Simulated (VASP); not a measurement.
A convergence study with VASP on KMgF3 (cubic perovskite): one setting is varied, all else stays as given below, so the limit is that of these other settings. The cell's lengths are 1 % over those of the tabulated start and one atom is moved, so it is off equilibrium.

```yaml
crystal:
  lattice:
    - [4.02990, 0.00000, 0.00000]
    - [0.00000, 4.02990, 0.00000]
    - [0.00000, 0.00000, 4.02990]
  atoms:
    - { symbol: K, position: [0.00000, 0.00000, 0.00000] }
    - { symbol: Mg, position: [0.50000, 0.50000, 0.50000] }
    - { symbol: F, position: [0.50000, 0.00000, 0.50000] }
    - { symbol: F, position: [0.00000, 0.50000, 0.50000] }
    - { symbol: F, position: [0.51504, 0.50000, 0.00000] }
```

Level of theory: PBE GGA, VASP's PBE PAW potentials (set 64) (plane waves; VASP). The tightest run used: 1000 eV cut-off, 6×6×6 Γ-centred mesh, Gaussian smearing of 0.050 eV, potentials K_sv Mg F.

Gaps are read on the run's mesh, which can miss a band edge.

| setting | E (eV/atom) | pressure (GPa) | largest force (eV/Å) | gap on the mesh (eV) | plane waves |
|---|---|---|---|---|---|
| ENCUT = 250 | -5.0732 | -127.03 | 0.165 | 7.458 | 624 |
| ENCUT = 300 | -4.9911 | -57.80 | 0.133 | 7.121 | 804 |
| ENCUT = 350 | -4.9183 | -23.00 | 0.187 | 7.135 | 992 |
| ENCUT = 400 | -4.9029 | -7.14 | 0.177 | 7.085 | 1213 |

### Question
These are the cheaper rows. Estimate the results at ENCUT = 1000, and how far the last row shown lies from them.

### Answer

| quantity | tightest run | last row shown is off by |
|---|---|---|
| E (eV/atom) | -4.8919 | -0.0110 |
| pressure (GPa) | 1.05 | -8.18 |
| largest force (eV/Å) | 0.173 | 0.004 |
| gap on the mesh (eV) | 7.059 | 0.026 |

Left out are rungs that failed or repeat a setting and relaxations that didn't move; long series are thinned to 24 rows.

The compound is KMgF3 in the cubic perovskite structure. The cell was not relaxed at this level, it is distorted from the ideal structure.
